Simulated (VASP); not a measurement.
Computed with LDA (Ceperley-Alder, Perdew-Zunger), VASP's LDA PAW potentials (set 64) (plane waves; VASP).

VASP ran on this input.

KPOINTS:
```
k-points along high-symmetry lines
15
Line-mode
Reciprocal
  0.000000   0.000000   0.000000 ! GAMMA
 -0.500000  -0.500000   0.000000 ! X

 -0.500000  -0.500000   0.000000 ! X
 -0.375000  -0.375000   0.250000 ! U

 -0.375000  -0.000000   0.375000 ! K
  0.000000   0.000000   0.000000 ! GAMMA

  0.000000   0.000000   0.000000 ! GAMMA
 -0.000000  -0.000000   0.500000 ! L

 -0.000000  -0.000000   0.500000 ! L
 -0.500000  -0.250000   0.250000 ! W

 -0.500000  -0.250000   0.250000 ! W
 -0.500000  -0.500000   0.000000 ! X
```

INCAR:
```
ALGO = Normal
EDIFF = 1E-7
ENCUT = 520
ICHARG = 11
ISMEAR = 0
LASPH = .TRUE.
LCHARG = .FALSE.
LMAXMIX = 4
LORBIT = 11
LREAL = .FALSE.
LWAVE = .FALSE.
NELM = 100
PREC = Accurate
SIGMA = 0.05
SYSTEM = InAs
```

File POSCAR:
```
InAs
1.0
  0.0000000000   3.0161634892   3.0161634892
  3.0161634892   0.0000000000   3.0161634892
  3.0161634892   3.0161634892   0.0000000000
In As
1 1
Direct
  0.0000000000   0.0000000000   0.0000000000
  0.2500000000   0.2500000000   0.2500000000
```

POTCAR, in this order: In_d As (LDA.64 set). Program: vasp_std. Read from the step before: CHGCAR.

The run wrote:

**OSZICAR**
```
       N       E                     dE             d eps       ncg     rms          rms(c)
DAV:   1     0.113734855745E+03    0.11373E+03   -0.86371E+03  2345   0.151E+03
DAV:   2     0.932759136830E+00   -0.11280E+03   -0.10965E+03  2395   0.326E+02
DAV:   3    -0.748691656319E+01   -0.84197E+01   -0.81870E+01  3103   0.916E+01
DAV:   4    -0.772017795473E+01   -0.23326E+00   -0.23176E+00  2657   0.167E+01
DAV:   5    -0.772971056615E+01   -0.95326E-02   -0.95314E-02  3398   0.307E+00
DAV:   6    -0.773005244574E+01   -0.34188E-03   -0.34188E-03  3031   0.473E-01
DAV:   7    -0.773005985319E+01   -0.74074E-05   -0.74076E-05  3463   0.739E-02
DAV:   8    -0.773005999473E+01   -0.14154E-06   -0.14188E-06  2849   0.977E-03
DAV:   9    -0.773005999667E+01   -0.19388E-08   -0.17200E-08  1970   0.145E-03
   1 F= -.77300600E+01 E0= -.77285253E+01  d E =-.306930E-02
```

**OUTCAR**
```
 val. band max:        4.4120047677   @ k =   0.0000   0.0000   0.0000

 cond. band min:       4.6975982322   @ k =   0.0000   0.0000   0.0357



 k-point     1 :       0.0000    0.0000    0.0000
  band No.  band energies     occupation
      1      -9.9596      2.00000
      2      -9.9596      2.00000
      3      -9.9596      2.00000
      4      -9.8279      2.00000
      5      -9.8279      2.00000
      6      -7.5497      2.00000
      7       4.0547      2.00000
      8       4.4120      1.45310
      9       4.4120      1.45310
     10       4.4120      1.45309
     11       8.2384      0.00000
     12       8.2384      0.00000
     13       8.2384      0.00000

 k-point     2 :      -0.0357   -0.0357    0.0000
  band No.  band energies     occupation
      1      -9.9627      2.00000
      2      -9.9586      2.00000
      3      -9.9586      2.00000
      4      -9.8283      2.00000
      5      -9.8276      2.00000
      6      -7.5315      2.00000
      7       3.6681      2.00000
      8       4.3578      1.96736
      9       4.3578      1.96736
     10       4.7990      0.00000
     11       8.1607      0.00000
     12       8.3113      0.00000
     13       8.3113      0.00000

 k-point     3 :      -0.0714   -0.0714    0.0000
  band No.  band energies     occupation
      1      -9.9718      2.00000
      2      -9.9555      2.00000
      3      -9.9555      2.00000
      4      -9.8294      2.00000
      5      -9.8268      2.00000
      6      -7.4770      2.00000
      7       3.1502      2.00000
      8       4.2077      2.00000
      9       4.2077      2.00000
     10       5.3150      0.00000
     11       7.9561      0.00000
     12       8.5172      0.00000
     13       8.5172      0.00000

 k-point     4 :      -0.1071   -0.1071    0.0000
  band No.  band energies     occupation
      1      -9.9859      2.00000
      2      -9.9507      2.00000
      3      -9.9507      2.00000
      4      -9.8314      2.00000
...
```

The density is held fixed in this step, so its total energy and stress have no physical meaning. Unless said otherwise, spin-orbit coupling is left out, though it shifts the bands of the heavy elements here.

The compound is InAs in the zinc blende structure. It was relaxed first. At this level it has no gap: the threefold level at Γ (4.4120 eV) is only partly filled, and the s-like conduction state lies below it, at 4.0547 eV. The "cond. band min" in the log is only the lowest empty state at the next k-points of the path, so its distance from the "val. band max" is not a band gap. Measured InAs is a semiconductor with a small direct gap, which LDA misses here.
